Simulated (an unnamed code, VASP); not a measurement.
# HfTe2 in two plane-wave programs, part 2 of 2

One calculation is typed for both programs; each brings its own data sets. How far apart do they land? The cell is taken from a series of runs on this material, whose earlier steps may have relaxed, scaled, displaced or heated it; both programs get it as it stands.

VASP 6.6.1 and the unnamed code.

So far: The starting structure; the unnamed code: zone-centre phonons, LDA.

## 3. VASP: zone-centre phonons, LDA

Level of this step: LDA; plane waves and PAW (Hf_pv, Te) (VASP).

The same cell, functional (in two slightly different forms), mesh and smearing now go to VASP, with its own data sets.

Lines of VASP's logs that name or quote its potential files are left out.

INCAR

```
SYSTEM = HfTe2
PREC = Accurate
ENCUT = 500
EDIFF = 1E-08
NELM = 120
ISMEAR = 0
SIGMA = 0.02
LREAL = .FALSE.
ALGO = Normal
GGA = PW92
NBANDS = 17
LASPH = .TRUE.
LORBIT = 11
LWAVE = .FALSE.
LCHARG = .FALSE.
ISIF = 2
IBRION = 8
GGA_COMPAT = .FALSE.
EFERMI = MIDGAP
NELMDL = -8
KPAR = 2
```

POSCAR

```
HfTe2
1.0
    3.8019208911      0.0000000000      0.0000000000
   -1.9009604455      3.4571880788      0.0000000000
    0.0000000000      0.0000000000     31.0000000000
Hf Te
1 2
Direct
    0.3364590283      0.6729180566      0.3225806452
    0.6651038192      0.3302076383      0.3807642497
    0.6651038192      0.3302076383      0.2643970407
```

KPOINTS

```
Automatic mesh
0
Gamma
12 12 1
0 0 0
```

PAW data sets: Hf_pv and Te (LDA family, release 64).

Run with:

```bash
$ mpirun -np 2 vasp_std
```

Numbers of over 12 decimals in the logs are rounded to 6 here.

Log:

```text
[banner, memory and clock lines left out]
running    2 mpi-ranks, on    1 nodes
 distrk:  each k-point on    1 cores,    2 groups
 distr:  one band on    1 cores,    1 groups

 POSCAR found type information on POSCAR HfTe
 POSCAR found :  2 types and       3 ions
|                                                                             |
|               ----> ADVICE to this user running VASP <----                  |
|                                                                             |
|     You enforced a specific xc type in the INCAR file but a different       |
|     [... a line on the potential file left out ...]
|     I HOPE YOU KNOW WHAT YOU ARE DOING!                                     |
|                                                                             |

 LDA part: xc-table for (Slater(with rela. corr.)+PW92), standard interpolation
 POSCAR, INCAR and KPOINTS ok, starting setup
 FFT: planning ... GRIDC
 FFT: planning ... GRID_SOFT
 FFT: planning ... GRID
 WAVECAR not read
 entering main loop
       N       E                     dE             d eps       ncg     rms          rms(c)
DAV:   1     0.938837724392E+02    0.93884E+02   -0.84436E+03  1830   0.858E+02
DAV:   2    -0.111095851351E+02   -0.10499E+03   -0.10292E+03  2021   0.147E+02
DAV:   3    -0.208576065316E+02   -0.97480E+01   -0.97098E+01  2188   0.445E+01
DAV:   4    -0.211083060712E+02   -0.25070E+00   -0.25041E+00  2338   0.789E+00
DAV:   5    -0.211111102975E+02   -0.28042E-02   -0.28034E-02  2350   0.907E-01
DAV:   6    -0.211111859554E+02   -0.75658E-04   -0.75655E-04  2360   0.102E-01
DAV:   7    -0.211111872820E+02   -0.13266E-05   -0.13265E-05  2349   0.152E-02
DAV:   8    -0.211111873200E+02   -0.37946E-07   -0.37843E-07  2321   0.200E-03    0.413E+01
DAV:   9    -0.201695258380E+02    0.94166E+00   -0.34166E+00  1608   0.764E+00    0.301E+01
DAV:  10    -0.201560103656E+02    0.13515E-01   -0.17605E+00  1807   0.638E+00    0.118E+01
DAV:  11    -0.200523842959E+02    0.10363E+00   -0.42433E-01  1766   0.290E+00    0.825E-01
DAV:  12    -0.200512816761E+02    0.11026E-02   -0.36826E-02  1924   0.909E-01    0.962E-01
DAV:  13    -0.200514190004E+02   -0.13732E-03   -0.58373E-03  1732   0.376E-01    0.375E-01
DAV:  14    -0.200513702506E+02    0.48750E-04   -0.85148E-04  1687   0.148E-01    0.236E-01
[...]
DAV:  27    -0.200520721102E+02   -0.24862E-06   -0.33957E-09  1629   0.269E-04    0.590E-04
DAV:  28    -0.200520731404E+02   -0.10302E-05   -0.11244E-08  1296   0.237E-04    0.444E-04
DAV:  29    -0.200520734178E+02   -0.27739E-06   -0.20085E-09  1508   0.180E-04    0.466E-04
DAV:  30    -0.200520735973E+02   -0.17947E-06   -0.21947E-10  1386   0.955E-05    0.364E-04
DAV:  31    -0.200520737250E+02   -0.12774E-06   -0.37179E-10  1359   0.805E-05    0.152E-04
DAV:  32    -0.200520737556E+02   -0.30588E-07    0.62360E-10  1318   0.488E-05    0.353E-05
DAV:  33    -0.200520737684E+02   -0.12772E-07    0.72748E-10  1153   0.316E-05    0.398E-05
DAV:  34    -0.200520737717E+02   -0.33001E-08    0.79387E-10   811   0.140E-05
   1 F= -.20052074E+02 E0= -.20052074E+02  d E =-.168663E-06
 Linear response reoptimize wavefunctions to high precision
DAV:   1    -0.200520737739E+02   -0.22342E-08    0.80437E-10  1373   0.943E-06
DAV:   2    -0.200520737739E+02    0.25466E-10    0.80924E-10   795   0.291E-06
 Linear response DOF=           6
 Linear response progress:
  Degree of freedom:   1/  6
       N       E                     dE             d eps       ncg     rms          rms(c)
RMM:   1    -0.211329477226E+00   -0.21133E+00    0.47902E+00  2717   0.129E+01
RMM:   2    -0.220452279859E+00   -0.91228E-02   -0.38744E-02  3840   0.121E+00    0.602E-01
[...]
RMM:   5    -0.219734526654E+00    0.20471E-03   -0.43394E-05  5446   0.318E-02    0.250E-02
RMM:   6    -0.219707520188E+00    0.27006E-04   -0.10028E-05  5783   0.101E-02    0.562E-03
RMM:   7    -0.219706401784E+00    0.11184E-05   -0.70177E-06  5650   0.318E-03    0.356E-03
RMM:   8    -0.219705618864E+00    0.78292E-06   -0.35511E-06  5834   0.119E-03    0.170E-03
RMM:   9    -0.219704577937E+00    0.10409E-05   -0.13809E-06  5905   0.526E-04    0.155E-04
RMM:  10    -0.219704494816E+00    0.83122E-07   -0.69128E-07  5884   0.234E-04    0.525E-05
RMM:  11    -0.219704482544E+00    0.12271E-07   -0.76408E-07  6037   0.124E-04    0.602E-05
RMM:  12    -0.219704417913E+00    0.64631E-07   -0.65674E-07  6066   0.701E-05    0.441E-05
RMM:  13    -0.219704391031E+00    0.26882E-07   -0.31008E-07  5828   0.414E-05    0.378E-05
RMM:  14    -0.219704391046E+00   -0.14349E-10   -0.25048E-07  5083   0.254E-05    0.460E-05
RMM:  15    -0.219704371481E+00    0.19565E-07   -0.13103E-07  5022   0.164E-05    0.320E-05
RMM:  16    -0.219704340058E+00    0.31423E-07   -0.98872E-08  5712   0.138E-05    0.150E-05
RMM:  17    -0.219704323370E+00    0.16688E-07   -0.40175E-08  5658   0.773E-06    0.775E-06
RMM:  18    -0.219704325020E+00   -0.16499E-08   -0.34619E-08  3316   0.435E-06    0.764E-06
 first order change of Fermi-energy   0.16707E-03
 force on displaced ion       1 direction 1 :  -5.514  -0.004   0.000
 Linear response progress:
  Degree of freedom:   2/  6
       N       E                     dE             d eps       ncg     rms          rms(c)
[...]
RMM:   4    -0.262483599969E+00    0.36197E-03   -0.44758E-04  3169   0.878E-02    0.165E-01
RMM:   5    -0.262262144895E+00    0.22146E-03   -0.30530E-06  3221   0.440E-02    0.905E-02
RMM:   6    -0.262161609306E+00    0.10054E-03   -0.51857E-05  2934   0.301E-02    0.878E-03
RMM:   7    -0.262170157595E+00   -0.85483E-05   -0.16628E-05  3279   0.100E-02    0.976E-03
RMM:   8    -0.262171443544E+00   -0.12859E-05    0.49624E-05  3369   0.438E-03    0.893E-03
RMM:   9    -0.262178917109E+00   -0.74736E-05    0.29477E-05  3067   0.337E-03    0.154E-03
RMM:  10    -0.262177991545E+00    0.92556E-06    0.24357E-05  3167   0.192E-03    0.217E-03
RMM:  11    -0.262177709187E+00    0.28236E-06    0.19411E-05  3423   0.982E-04    0.364E-04
RMM:  12    -0.262176615187E+00    0.10940E-05    0.11242E-05  2819   0.875E-04    0.189E-03
RMM:  13    -0.262176774862E+00   -0.15967E-06    0.94527E-06  3105   0.443E-04    0.121E-03
RMM:  14    -0.262176987798E+00   -0.21294E-06    0.50662E-06  3079   0.263E-04    0.487E-04
RMM:  15    -0.262176876468E+00    0.11133E-06    0.32612E-06  2966   0.206E-04    0.616E-05
RMM:  16    -0.262176822527E+00    0.53941E-07    0.25713E-06  3324   0.108E-04    0.181E-05
RMM:  17    -0.262176740067E+00    0.82460E-07    0.15833E-06  3214   0.790E-05    0.836E-06
RMM:  18    -0.262176747097E+00   -0.70300E-08    0.84751E-07  3144   0.476E-05    0.294E-05
RMM:  19    -0.262176736138E+00    0.10959E-07    0.46523E-07  3236   0.330E-05    0.392E-05
RMM:  20    -0.262176757110E+00   -0.20971E-07    0.30557E-07  2978   0.190E-05    0.273E-05
RMM:  21    -0.262176758630E+00   -0.15202E-08    0.18030E-07  2839   0.167E-05    0.192E-05
RMM:  22    -0.262176753442E+00    0.51882E-08    0.11116E-07  3010   0.851E-06    0.309E-06
RMM:  23    -0.262176754391E+00   -0.94879E-09    0.73198E-08  2707   0.643E-06    0.428E-06
 first order change of Fermi-energy   0.23168E-04
 force on displaced ion       1 direction 3 :  -0.000  -0.002 -11.414
 Linear response progress:
  Degree of freedom:   4/  6
       N       E                     dE             d eps       ncg     rms          rms(c)
RMM:   1    -0.433939063954E-01   -0.43394E-01    0.41494E-02  6153   0.101E+00
RMM:   2    -0.442966477274E-01   -0.90274E-03   -0.20952E-03  4651   0.238E-01    0.259E-01
RMM:   3    -0.443932491205E-01   -0.96601E-04   -0.25522E-04  4346   0.843E-02    0.158E-01
RMM:   4    -0.446174991994E-01   -0.22425E-03   -0.10217E-04  4220   0.516E-02    0.797E-03
RMM:   5    -0.446042089566E-01    0.13290E-04   -0.52720E-06  4673   0.132E-02    0.462E-03
RMM:   6    -0.445923854163E-01    0.11824E-04   -0.72503E-07  4527   0.477E-03    0.258E-03
RMM:   7    -0.445903219267E-01    0.20635E-05   -0.43387E-08  4798   0.137E-03    0.125E-03
RMM:   8    -0.445898922176E-01    0.42971E-06    0.17271E-09  5036   0.420E-04    0.396E-04
RMM:   9    -0.445901618266E-01   -0.26961E-06   -0.49034E-09  4812   0.147E-04    0.915E-05
RMM:  10    -0.445902002636E-01   -0.38437E-07   -0.83595E-10  4997   0.437E-05    0.309E-05
RMM:  11    -0.445901657619E-01    0.34502E-07    0.46969E-09  4722   0.138E-05    0.317E-05
RMM:  12    -0.445901388005E-01    0.26961E-07   -0.30667E-09  4382   0.101E-05    0.555E-06
RMM:  13    -0.445901425891E-01   -0.37886E-08    0.48916E-11  4790   0.353E-06    0.162E-06
 first order change of Fermi-energy  -0.33972E-04
 force on displaced ion       2 direction 1 :  -1.821   0.022  -0.002
 Linear response progress:
  Degree of freedom:   5/  6
       N       E                     dE             d eps       ncg     rms          rms(c)
RMM:   1    -0.445094448576E-01   -0.44509E-01    0.45598E-02  3572   0.102E+00
RMM:   2    -0.452773880157E-01   -0.76794E-03   -0.22450E-03  2688   0.244E-01    0.266E-01
RMM:   3    -0.453618348753E-01   -0.84447E-04   -0.27544E-04  2504   0.895E-02    0.165E-01
RMM:   4    -0.455697341846E-01   -0.20790E-03   -0.10379E-04  2443   0.530E-02    0.909E-03
RMM:   5    -0.455570671477E-01    0.12667E-04   -0.52472E-06  2699   0.134E-02    0.505E-03
RMM:   6    -0.455445720705E-01    0.12495E-04   -0.81147E-07  2609   0.488E-03    0.310E-03
RMM:   7    -0.455415985389E-01    0.29735E-05   -0.10500E-07  2868   0.147E-03    0.160E-03
RMM:   8    -0.455414454450E-01    0.15309E-06   -0.15669E-08  2998   0.509E-04    0.599E-04
RMM:   9    -0.455414972245E-01   -0.51780E-07   -0.16507E-09  2741   0.146E-04    0.118E-04
RMM:  10    -0.455416565694E-01   -0.15934E-06    0.21054E-11  2697   0.791E-05    0.508E-05
RMM:  11    -0.455416358186E-01    0.20751E-07    0.23817E-10  2734   0.264E-05    0.296E-05
RMM:  12    -0.455415993996E-01    0.36419E-07   -0.61036E-10  2611   0.170E-05    0.152E-05
RMM:  13    -0.455416081048E-01   -0.87052E-08   -0.31606E-09  2572   0.192E-05    0.103E-05
 first order change of Fermi-energy  -0.34756E+00
 force on displaced ion       2 direction 2 :  -0.000  -2.494   0.289
 Linear response progress:
  Degree of freedom:   6/  6
       N       E                     dE             d eps       ncg     rms          rms(c)
RMM:   1    -0.798523041516E-01   -0.79852E-01    0.61134E-02  3519   0.106E+00
RMM:   2    -0.797449227623E-01    0.10738E-03   -0.24693E-03  2787   0.255E-01    0.411E-01
RMM:   3    -0.795288074003E-01    0.21612E-03   -0.50094E-04  2480   0.105E-01    0.232E-01
RMM:   4    -0.794780660283E-01    0.50741E-04   -0.13021E-04  2426   0.518E-02    0.719E-02
RMM:   5    -0.794685141564E-01    0.95519E-05   -0.25239E-05  2533   0.236E-02    0.152E-02
RMM:   6    -0.794604836629E-01    0.80305E-05   -0.16273E-06  2633   0.721E-03    0.795E-03
RMM:   7    -0.794572059495E-01    0.32777E-05   -0.46212E-07  2633   0.337E-03    0.238E-03
RMM:   8    -0.794588356825E-01   -0.16297E-05   -0.68621E-08  2615   0.124E-03    0.186E-03
RMM:   9    -0.794605460185E-01   -0.17103E-05   -0.48022E-08  2691   0.780E-04    0.513E-04
RMM:  10    -0.794610919721E-01   -0.54595E-06   -0.19123E-08  2605   0.390E-04    0.209E-04
RMM:  11    -0.794619287887E-01   -0.83682E-06   -0.25564E-08  2621   0.356E-04    0.110E-04
RMM:  12    -0.794626191343E-01   -0.69035E-06   -0.25530E-08  2671   0.314E-04    0.100E-04
RMM:  13    -0.794630971873E-01   -0.47805E-06   -0.19639E-08  2782   0.253E-04    0.591E-05
RMM:  14    -0.794632734407E-01   -0.17625E-06   -0.91318E-09  2796   0.146E-04    0.920E-05
RMM:  15    -0.794632744313E-01   -0.99067E-09   -0.33023E-09  2668   0.216E-05    0.437E-05
 first order change of Fermi-energy   0.93949E+00
 force on displaced ion       2 direction 3 :   0.000   0.327  -8.773
 Linear response finished
```

Parts of OUTCAR (step 3):

```text
ion  position               nearest neighbor table
   1  0.336  0.673  0.323-   2 2.88   3 2.88   2 2.88   3 2.88   2 2.90   3 2.90
   2  0.665  0.330  0.381-   1 2.88   1 2.88   1 2.90   3 3.61
   3  0.665  0.330  0.264-   1 2.88   1 2.88   1 2.90   2 3.61

  LATTYP: Found a base centered orthorhombic cell.
 ALAT       =     3.8019208911
 B/A-ratio  =     1.8186533480
 C/A-ratio  =     8.1537730237

 Subroutine GETGRP returns: Found  4 space group operations
 (whereof  2 operations were pure point group operations)

The static configuration has the point symmetry C_1h.
 The point group associated with its full space group is C_2v.

 Found     43 irreducible k-points:

   k-points           NKPTS =     43   k-points in BZ     NKDIM =     43   number of bands    NBANDS=     17

   dimension x,y,z NGX =    28 NGY =   30 NGZ =  240
   dimension x,y,z NGXF=    56 NGYF=   60 NGZF=  480

   ENCUT  =  500.0 eV  36.75 Ry    6.06 a.u.   6.93  7.19 56.52*2*pi/ulx,y,z

   NELECT =      22.0000    total number of electrons

 k-points in reciprocal lattice and weights: Automatic mesh
   0.00000000  0.00000000  0.00000000       0.007
   0.08333333 -0.00000000  0.00000000       0.028
   0.16666667  0.00000000  0.00000000       0.028
   0.25000000  0.00000000  0.00000000       0.028
   0.33333333  0.00000000  0.00000000       0.028
   0.41666667  0.00000000  0.00000000       0.028
   0.50000000  0.00000000  0.00000000       0.014
   0.00000000  0.08333333  0.00000000       0.014
   0.08333333  0.08333333  0.00000000       0.028
[...]
0.16666667  0.41666667  0.00000000       0.014
   0.00000000  0.50000000  0.00000000       0.007

 average (electrostatic) potential at core
       1 -46.3300       2 -97.5124       3 -97.5124

  Total       -0.7738273     -2.5026750      0.0375153     -0.0000000      0.0000000      0.0000000
  in kB       -3.0427540     -9.8407286      0.1475135     -0.0000000      0.0000000      0.0000000
  external PRESSURE =      -4.2453230 kB  Pullay stress =       0.0000000 kB

  energy-cutoff  :      500.00
  volume of cell :      407.46
      direct lattice vectors                 reciprocal lattice vectors
     3.801920891  0.000000000  0.000000000     0.263024936  0.144626207  0.000000000
    -1.900960445  3.457188079  0.000000000     0.000000000  0.289252415  0.000000000
     0.000000000  0.000000000 31.000000000     0.000000000  0.000000000  0.032258065

 POSITION                                       TOTAL-FORCE (eV/Angst)
 -----------------------------------------------------------------------------------
      0.00000      2.32640     10.00000         0.000000      0.002129      0.000000
      1.90096      1.14159     11.80369        -0.000000     -0.001064      0.012136
      1.90096      1.14159      8.19631        -0.000000     -0.001064     -0.012136
 -----------------------------------------------------------------------------------
    total drift:                                0.000001     -0.000115     -0.000011

 Eigenvectors and eigenvalues of the dynamical matrix
 ----------------------------------------------------

   1 f  =    5.157226 THz    32.403809 2PiTHz  172.026557 cm-1    21.328565 meV
             X         Y         Z           dx          dy          dz
      0.000000  2.326404 10.000000     0.000000    0.000000   -0.766495
      1.900960  1.141590 11.803692    -0.000000   -0.027946    0.453279
      1.900960  1.141590  8.196308     0.000000    0.027946    0.453279

   2 f  =    4.775154 THz    30.003175 2PiTHz  159.281979 cm-1    19.748440 meV
             X         Y         Z           dx          dy          dz
      0.000000  2.326404 10.000000     0.000000    0.105773   -0.000000
      1.900960  1.141590 11.803692    -0.000000   -0.062545    0.700353
      1.900960  1.141590  8.196308    -0.000000   -0.062545   -0.700353

   3 f  =    4.027064 THz    25.302791 2PiTHz  134.328405 cm-1    16.654592 meV
             X         Y         Z           dx          dy          dz
      0.000000  2.326404 10.000000     0.000000    0.759251   -0.000000
      1.900960  1.141590 11.803692    -0.000000   -0.449737   -0.097497
      1.900960  1.141590  8.196308    -0.000000   -0.449737    0.097497

   4 f  =    3.583052 THz    22.512979 2PiTHz  119.517745 cm-1    14.818305 meV
             X         Y         Z           dx          dy          dz
      0.000000  2.326404 10.000000     0.766877   -0.000000    0.000000
      1.900960  1.141590 11.803692    -0.453817    0.000000    0.000000
      1.900960  1.141590  8.196308    -0.453817    0.000000   -0.000000

   5 f  =    1.666683 THz    10.472081 2PiTHz   55.594575 cm-1     6.892846 meV
             X         Y         Z           dx          dy          dz
      0.000000  2.326404 10.000000    -0.000000    0.000000   -0.031077
      1.900960  1.141590 11.803692     0.000000    0.706554    0.017286
      1.900960  1.141590  8.196308    -0.000000   -0.706554    0.017286

   6 f  =    1.299830 THz     8.167070 2PiTHz   43.357645 cm-1     5.375660 meV
             X         Y         Z           dx          dy          dz
      0.000000  2.326404 10.000000    -0.000000   -0.000000   -0.000000
      1.900960  1.141590 11.803692    -0.707107    0.000000    0.000000
      1.900960  1.141590  8.196308     0.707107   -0.000000    0.000000

   7 f/i=    0.001232 THz     0.007739 2PiTHz    0.041088 cm-1     0.005094 meV
             X         Y         Z           dx          dy          dz
      0.000000  2.326404 10.000000     0.641794   -0.000000   -0.000000
      1.900960  1.141590 11.803692     0.542264   -0.000000   -0.000000
      1.900960  1.141590  8.196308     0.542264   -0.000000   -0.000000

   8 f/i=    0.001973 THz     0.012398 2PiTHz    0.065821 cm-1     0.008161 meV
             X         Y         Z           dx          dy          dz
      0.000000  2.326404 10.000000     0.000000    0.000000    0.641498
      1.900960  1.141590 11.803692     0.000000    0.000837    0.542438
      1.900960  1.141590  8.196308     0.000000   -0.000837    0.542438

   9 f/i=    0.003261 THz     0.020489 2PiTHz    0.108775 cm-1     0.013486 meV
             X         Y         Z           dx          dy          dz
      0.000000  2.326404 10.000000     0.000000    0.642145   -0.000000
      1.900960  1.141590 11.803692     0.000000    0.542056   -0.000083
      1.900960  1.141590  8.196308     0.000000    0.542056    0.000083

 ELASTIC MODULI CONTR FROM IONIC RELAXATION (kBar)
 Direction    XX          YY          ZZ          XY          YZ          ZX
 --------------------------------------------------------------------------------
 XX         -39.5371    -17.3254    -87.7269     -0.0000     -0.0000      0.0000
 YY         -17.3254    -31.8411    -89.6600     -0.0000     -0.0000     -0.0000
 ZZ         -87.7269    -89.6600   -302.8321     -0.0000     -0.0000     -0.0000
 XY          -0.0000     -0.0000     -0.0000    -22.9029     -0.0000      0.0000
 YZ          -0.0000     -0.0000     -0.0000     -0.0000    -34.9641     -0.0000
 ZX           0.0000     -0.0000     -0.0000      0.0000     -0.0000    -17.1669
 --------------------------------------------------------------------------------
```

## 4. Side by side

Known differences besides the potentials themselves: the unnamed code cuts the interaction across the vacuum, VASP repeats the sheet without a dipole correction; the data sets hold 58 valence electrons in the unnamed code (on its PAW soft_1 files) and 22 in VASP; the cutoff is 420 eV in the unnamed code and 500 eV in VASP; VASP's log shows a relativistic correction to its local exchange, the unnamed code's none. Total energies have different zeros and are not compared.

Both answers:

```csv
quantity,unnamed code,VASP,difference
optical mode 1 (cm⁻¹),44.6,43.4,+1.3
optical mode 2 (cm⁻¹),56.3,55.6,+1.34 %
optical mode 3 (cm⁻¹),119.7,119.5,+0.18 %
optical mode 4 (cm⁻¹),134.4,134.3,+0.03 %
optical mode 5 (cm⁻¹),158.6,159.3,-0.41 %
optical mode 6 (cm⁻¹),173.0,172.0,+0.55 %
```

Modes are paired by rising frequency, not by their patterns, so a pair may set unlike modes beside each other; they are those without the splitting of longitudinal modes. Where the cell holds vacuum, a pressure given here is an average over it and none of the material.

## 5. Results

| Quantity | Value |
| --- | --- |
| r.m.s. difference of the optical zone-centre modes, each program's sorted by frequency (zone-centre phonons, LDA) | 0.78 cm⁻¹ |
| difference in optical mode 2 (zone-centre phonons, LDA) | +1.3 % |

**Reading.** The r.m.s. difference of the optical zone-centre modes, each program's sorted by frequency is 0.78 cm⁻¹ (zone-centre phonons, LDA). The data sets hold unlike numbers of valence electrons (58 in the unnamed code and 22 in VASP), so part of the differences may come from the potentials. Among the rows given in per cent, the largest difference of the zone-centre phonons, LDA pair is in optical mode 2, +1.3 %. Such differences can come from data sets, numerical settings and the points named under the comparisons, not from the functional's error against experiment.

[Lines on the potential files, build, host, timing and source positions are cut from VASP's logs without a mark.]

[Logs are printed without paths, hosts, clocks, repeated set-up lines and the standing remarks that a program may print on its own settings, such as how far it seeks lower states.]

[Hosts, paths, dates, database ids (printed as entryN), source tags and the programs' standing remarks are cut or masked in the printed files.]

[VASP runs that did not converge can be left out without a line of their own.]
